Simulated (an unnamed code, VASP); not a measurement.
# GeCl (honeycomb Ge sheet capped with Cl on both sides): VASP beside the unnamed code, part 2 of 2

Wanted: the spread between two codes on one cell, functional and k mesh. Of the first pair: The structure shown is the start of the unnamed-code relaxation below; VASP solves that cell, so the two are compared at the walk's first step.

VASP 6.6.1 and the unnamed code.

So far. Step 4 (Side by side): The forces differ by 16 meV/Å r.m.s., which is 4.6 % of the r.m.s. force of 0.339 eV/Å (both taken over all components). Where the cell holds vacuum, a pressure given here is an average over it and none of the material. Step 5 (unnamed code: relaxation, PBE): This is the run of step 2 again, met here at its other cell.

### Step 7. Comparison

What differs besides the data sets and the points named for the pairs above, as far as they apply: the cutoff is 420 eV in the unnamed code and 500 eV in VASP; the unnamed code's pressure holds a Pulay correction, VASP's none. Total energies have different zeros and are not compared.

Both answers:

```
      quantity  unnamed  VASP  difference
pressure (GPa)   -0.02  -0.08       +0.06
```

The largest component of a force difference here is 36 meV/Å. Where the cell holds vacuum, a pressure given here is an average over it and none of the material.

### Step 8. The unnamed code: relaxation, PBE

This run makes the geometry at which the two programs are then compared.

The structure compared here is the end of the unnamed-code relaxation.

Input file input.yaml:

```yaml
crystal:
  lattice:
    - [4.2679452914, -2.859e-07, 0.0]
    - [-2.1339723981, 3.6961491873, 0.0]
    - [0.0, 0.0, 17.94]
  atoms:
    - { symbol: Ge, position: [0.3333333333, 0.6666666667, 0.5181746253] }
    - { symbol: Ge, position: [0.6666666667, 0.3333333333, 0.4818253747] }
    - { symbol: Cl, position: [0.3333333333, 0.6666666667, 0.6400987922] }
    - { symbol: Cl, position: [0.6666666667, 0.3333333333, 0.3599012078] }
kpoints:
  mp_grid: { grid: [7, 7, 1] }
scf:
  occupations: { method: fermi_dirac, width: 0.05 }
  max_iter: 100
hamiltonian:
  xc: pbe
relax:
  adjacent_minimum: "off"
  f_tol: 0.01
  max_steps: 60
  cell: { fix: [c, alpha, beta] }
```

Command:

```
dft run input.yaml --threads 4 --pin off --max-ram 10240MiB --backend cpu --events-out ev --progress --plain --runs-dir out
```

Numbers of over 12 decimals in the logs are rounded to 6 here.

The program printed:

```text
[...]
Crystal: 4 atoms, lattice volume = 283.003 Å³
Basis set: ecut = 420 eV, 5537 PW (Γ), exchange–correlation on 60×60×240 points (8 copies of the dense FFT grid, shifted against one another)
Bands: 26, of which v1, the nominal top of the filled ones, is band 21 counted from 1 (20 counted from 0)
Symmetry: 12 space group operations
[...]
k-points: 8 of 49
[...]
--- Relaxed structure (4 steps of the walk, 4 accepted, 1 SCFs on fresh bases) ---
[...]
cell:  # Å, volume = 278.8593 Å³
    - [4.236586, -2.8380125090619684e-7, 0]
    - [-2.118293, 3.668992, 0]
    - [0, 0, 17.94]
  atoms:
    - { symbol: Ge, position: [0.333333, 0.666667, 0.518661] }
    - { symbol: Ge, position: [0.666667, 0.333333, 0.481339] }
    - { symbol: Cl, position: [0.333333, 0.666667, 0.640547] }
    - { symbol: Cl, position: [0.666667, 0.333333, 0.359453] }
[key lines of the parts left out:]
SCF converged after 5 iterations
Free energy (F): -10751.175691 eV
Fermi energy:    -2.338393 eV
P = ⅓ Tr σ = -0.0037 GPa (-0.037 kbar)
```

It took 3.2 s on 4 threads of Arm Neoverse V2, shared host; peak memory 0.57 GiB.

### Step 9. VASP: single point, PBE, cell relaxed in part, pair 3

The same cell, functional, mesh and smearing now go to VASP, with its own data sets.

Input file INCAR:

```
SYSTEM = GeCl
PREC = Accurate
ENCUT = 500
EDIFF = 1E-06
NELM = 120
ISMEAR = -1
SIGMA = 0.05
LREAL = .FALSE.
ALGO = Normal
GGA = PE
NBANDS = 27
LORBIT = 11
LWAVE = .FALSE.
LCHARG = .FALSE.
ISIF = 2
LASPH = .TRUE.
GGA_COMPAT = .FALSE.
```

Input file POSCAR:

```
GeCl
1.0
    4.2365863932     -0.0000002838      0.0000000000
   -2.1182929508      3.6689915837      0.0000000000
    0.0000000000      0.0000000000     17.9400000000
Ge Cl
2 2
Direct
    0.3333333333      0.6666666667      0.5186614780
    0.6666666667      0.3333333333      0.4813385220
    0.3333333333      0.6666666667      0.6405472929
    0.6666666667      0.3333333333      0.3594527071
```

Input file KPOINTS:

```
Automatic mesh
0
Gamma
7 7 1
0 0 0
```

PAW data sets: Ge_d and Cl (PBE family, release 64).

Command:

```
mpirun -np 1 vasp_std
```

The program printed:

```text
[... set-up lines as in an earlier step ...]
 entering main loop
       N       E                     dE             d eps       ncg     rms          rms(c)
DAV:   1     0.368287720000E+03    0.36829E+03   -0.19887E+04   505   0.191E+03
DAV:   2     0.469617333417E+02   -0.32133E+03   -0.31336E+03   507   0.443E+02
DAV:   3    -0.129259023344E+02   -0.59888E+02   -0.59557E+02   628   0.165E+02
DAV:   4    -0.151692065335E+02   -0.22433E+01   -0.22353E+01   522   0.404E+01
[...]
DAV:  17    -0.149186653654E+02   -0.17011E-04   -0.37699E-07   385   0.333E-03    0.723E-04
DAV:  18    -0.149186677261E+02   -0.23606E-05   -0.10410E-07   391   0.237E-03    0.253E-04
DAV:  19    -0.149186677741E+02   -0.48055E-07   -0.40974E-08   352   0.175E-03
   1 F= -.14918668E+02 E0= -.14916831E+02  d E =-.367432E-02
```

From OUTCAR (step 9):

```text
  Total       -0.0680708     -0.0680708     -0.2347876     -0.0000000      0.0000000     -0.0000000
  in kB       -0.3910985     -0.3910985     -1.3489648     -0.0000000      0.0000000     -0.0000000
  external PRESSURE =      -0.7103873 kB  Pullay stress =       0.0000000 kB

 POSITION                                       TOTAL-FORCE (eV/Angst)
 -----------------------------------------------------------------------------------
      0.00000      2.44599      9.30479         0.000000     -0.000000      0.037474
      2.11829      1.22300      8.63521        -0.000000      0.000000     -0.037474
      0.00000      2.44599     11.49142         0.000000      0.000000     -0.040546
      2.11829      1.22300      6.44858        -0.000000     -0.000000      0.040546
 -----------------------------------------------------------------------------------
    total drift:                               -0.000000      0.000000     -0.000000

  FREE ENERGIE OF THE ION-ELECTRON SYSTEM (eV)
  ---------------------------------------------------
  free  energy   TOTEN  =       -14.9186677741 eV

  energy  without entropy=      -14.9149934505  energy(sigma->0) =      -14.91683061

[... 3 further parts left out ...]
[key lines of the parts left out:]
E-fermi :  -3.1270
```

### Step 10. Side by side

The two programs side by side:

```
      quantity  unnamed  VASP  difference
pressure (GPa)    0.00  -0.07       +0.07
```

Forces (eV/Å; atoms numbered as in POSCAR):

```
atom       unnamed x, y, z          VASP x, y, z
 Ge1   0.000, 0.000, 0.005   0.000, 0.000, 0.037
 Ge2  0.000, 0.000, -0.005  0.000, 0.000, -0.037
 Cl3  0.000, 0.000, -0.005  0.000, 0.000, -0.041
 Cl4   0.000, 0.000, 0.005   0.000, 0.000, 0.041
```

The forces differ by 20 meV/Å r.m.s., where the r.m.s. force is 0.003 eV/Å in the unnamed code and 0.023 eV/Å in VASP: the atoms lie near their places of rest in the unnamed code, so a percentage would say little (all taken over all components). Where the cell holds vacuum, a pressure given here is an average over it and none of the material.

### Step 11. What came out

```yaml
r_m_s_force_difference_single_point_pbe_start_cell_pair_1: 4.6 % of the r.m.s. force
r_m_s_force_difference_single_point_pbe_cell_relaxed_in_part_pair_2: 20 meV/Å
r_m_s_force_difference_single_point_pbe_cell_relaxed_in_part_pair_3: 20 meV/Å
```

In words: The r.m.s. force difference is 20 meV/Å (single point, PBE, cell relaxed in part, pair 3), beyond the 12 meV/Å picked in this series as the mark of a large difference. What causes the difference of the single point, PBE, start cell, pair 1 pair stays open here. What causes the difference of the single point, PBE, cell relaxed in part, pair 2 pair stays open here. What causes the difference of the single point, PBE, cell relaxed in part, pair 3 pair stays open here. 1 further pair of this series is not shown here. How closely two codes agree says nothing of how well the functional describes the real material.

[Lines on the potential files, build, host, timing and source positions are cut from VASP's logs without a mark.]

[Logs are printed without paths, hosts, clocks, repeated set-up lines and the standing remarks that a program may print on its own settings, such as how far it seeks lower states.]

[Hosts, paths, dates, database ids (printed as entryN), source tags and the programs' standing remarks are cut or masked in the printed files.]

[VASP runs that did not converge can be left out without a line of their own.]
